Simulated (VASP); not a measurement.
A convergence study with VASP on Mg$_{2}$Si (antifluorite): a few settings are varied, all else stays as given below, so the limit is that of these other settings.

```xyz
3
Lattice="0.0000 3.1750 3.1750 3.1750 0.0000 3.1750 3.1750 3.1750 0.0000" Properties=species:S:1:pos:R:3 pbc="T T T"
Mg     1.5875     1.5875     1.5875
Mg     4.7625     4.7625     4.7625
Si     0.0000     0.0000     0.0000
```

These are LDA (Ceperley-Alder, Perdew-Zunger), VASP's LDA PAW potentials (set 64) (plane waves; VASP 6.6.1) values and carry that method's errors. The last row used: 550 eV cut-off, 13×13×13 Γ-centred mesh, second-order Methfessel-Paxton smearing of 0.40 eV, potentials Mg Si.

Gaps are read on the run's mesh, which can miss a band edge.

```tsv
setting	E (eV/atom)	pressure (GPa)	gap on the mesh (eV)	irreducible k-points
ISMEAR = -1, SIGMA = 0.01, 3×3×3 mesh	-3.1907	-2.55	0.567	4
ISMEAR = -1, SIGMA = 0.1, 3×3×3 mesh	-3.1894	-2.48	0.576	4
ISMEAR = 0, SIGMA = 0.01, 3×3×3 mesh	-3.1907	-2.55	0.567	4
ISMEAR = 0, SIGMA = 0.2, 3×3×3 mesh	-3.1902	-2.52	0.570	4
ISMEAR = 1, SIGMA = 0.05, 3×3×3 mesh	-3.1906	-2.55	0.567	4
ISMEAR = 1, SIGMA = 0.2, 3×3×3 mesh	(withheld)	(withheld)	0.567	4
ISMEAR = 2, SIGMA = 0.05, 3×3×3 mesh	-3.1906	-2.55	0.567	4
ISMEAR = 2, SIGMA = 0.2, 3×3×3 mesh	-3.1903	-2.54	0.568	4
ISMEAR = -1, SIGMA = 0.01, 7×7×7 mesh	-3.3663	-2.61	0.291	20
ISMEAR = -1, SIGMA = 0.2, 7×7×7 mesh	-3.3638	-2.58	0.313	20
ISMEAR = 0, SIGMA = 0.01, 7×7×7 mesh	-3.3663	-2.61	0.291	20
ISMEAR = 0, SIGMA = 0.4, 7×7×7 mesh	-3.3650	-2.61	0.306	20
ISMEAR = 1, SIGMA = 0.05, 7×7×7 mesh	-3.3663	-2.61	0.291	20
ISMEAR = 1, SIGMA = 0.4, 7×7×7 mesh	-3.3658	-2.63	0.294	20
ISMEAR = 2, SIGMA = 0.05, 7×7×7 mesh	-3.3663	-2.61	0.291	20
ISMEAR = 2, SIGMA = 0.4, 7×7×7 mesh	-3.3657	-2.62	0.292	20
ISMEAR = -1, SIGMA = 0.05, 13×13×13 mesh	-3.3696	-2.60	0.204	84
ISMEAR = -1, SIGMA = 0.2, 13×13×13 mesh	-3.3668	-2.57	0.219	84
ISMEAR = 0, SIGMA = 0.1, 13×13×13 mesh	-3.3696	-2.59	0.204	84
ISMEAR = 0, SIGMA = 0.4, 13×13×13 mesh	-3.3685	-2.59	0.213	84
ISMEAR = 1, SIGMA = 0.1, 13×13×13 mesh	-3.3696	-2.59	0.203	84
ISMEAR = 1, SIGMA = 0.4, 13×13×13 mesh	(withheld)	-2.61	0.203	84
ISMEAR = 2, SIGMA = 0.1, 13×13×13 mesh	-3.3696	-2.59	0.203	84
ISMEAR = 2, SIGMA = 0.4, 13×13×13 mesh	-3.3695	-2.60	0.203	84
```

### Question
Fill in the missing entries.

### Answer

- ISMEAR = 1, SIGMA = 0.4, 13×13×13 mesh, E (eV/atom): -3.3697
- ISMEAR = 1, SIGMA = 0.2, 3×3×3 mesh, E (eV/atom): -3.1904
- ISMEAR = 1, SIGMA = 0.2, 3×3×3 mesh, pressure (GPa): -2.49

Left out are rungs that failed or repeat a setting and relaxations that didn't move; long series are thinned to 24 rows.

The compound is Mg2Si in the antifluorite structure. The cell was not relaxed at this level.
